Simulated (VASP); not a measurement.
Given:

```
Sn
1.0
    0.00000     3.31607     3.31607
    3.31607     0.00000     3.31607
    3.31607     3.31607     0.00000
Sn
2
Direct
  0.00000   0.00000   0.00000
  0.25000   0.25000   0.25000
```

Calculation: optB88-vdW, VASP's PBE PAW potentials (set 64) (plane waves; VASP). Numerical set-up: 520 eV cut-off, Gaussian smearing of 0.050 eV, potentials Sn_d.

Unless said otherwise, spin-orbit coupling is left out, though it shifts the bands of the heavy elements here.

Question: Estimate the band gap (along the path) with the smallest direct gap where there is one.

Answer: 
```
Quantity                                                      Value
-------------------------  ----------------------------------------
band gap (along the path)  none (metal, semimetal or under 0.01 eV)
```

The absolute energy has meaning only against runs of the same code, potentials and settings.

The compound is Sn in the diamond structure, grey tin, stable below 13 °C. It was relaxed first, which changed the volume by +7 %.
